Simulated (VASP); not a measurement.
Set up this calculation in VASP 6.6.1, as the native input.

```yaml
Task: single point
Functional: PBE
Dispersion: D3(BJ)
Potentials_or_basis: VASP PAW PBE potentials, release 64 (Pd, Se, Te)
Cutoff: 520 eV
k_mesh: 9 × 9 × 1
Occupations: gaussian, width 0.1 eV
Spin: no spin polarisation
Dipole_correction: yes
Further_INCAR_settings: ALGO = Fast; EDIFF = 1e-06; NBANDS = 31
```

The structure of TePdSe lies in POSCAR:

```
TePdSe
1.0
    3.6840129341      0.0000000000      0.0000000000
   -1.8420064670      3.1904487888      0.0000000000
    0.0000000000      0.0000000000     23.6296283445
Pd Se Te
2 2 2
Direct
    0.0000000000      0.0000000000      0.2601886533
    0.0000000000      0.0000000000      0.5244038115
    0.3333333333      0.6666666667      0.3201410560
    0.3333333333      0.6666666667      0.4644514087
    0.3333333333      0.6666666667      0.1904388818
    0.3333333333      0.6666666667      0.5941535829
```

The cell was built by a generator and needn't be a form met in nature.

One way to write it, as run:

INCAR

```
PREC = Accurate
ENCUT = 520
EDIFF = 1E-6
ISMEAR = 0
SIGMA = 0.1
LREAL = F
LASPH = T
NELM = 100
ALGO = Fast
ISIF = 2
LWAVE = F
LCHARG = T
LDIPOL = T
IDIPOL = 3
DIPOL = 0.5 0.5 0.392
GGA = PE
IVDW = 12
LELF = T
LVHAR = T
LVACPOTAV = T
NBANDS = 31
```

KPOINTS

```
regular mesh
0
Gamma
  9 9 1
```

Potentials or basis: VASP PAW PBE potentials, release 64 (Pd, Se, Te).

Command:

```console
$ cat potpaw_PBE.64/Pd/POTCAR potpaw_PBE.64/Se/POTCAR potpaw_PBE.64/Te/POTCAR > POTCAR
$ mpirun -np 1 vasp_std > vasp.out
```

It gave:

The largest force is 0.313 eV/Å and the band gap on the k mesh is none (metal or under the smearing width). The dispersion energy per atom is -0.366 eV, the work function of the upper face is 4.40 eV and the work function of the lower face is 4.40 eV.

It took 3 min on 1 thread of Intel(R) Xeon(R) Platinum 8259CL CPU @ 2.50GHz (Skylake/Cascade Lake), on a shared host, peak memory 0.44 GiB.
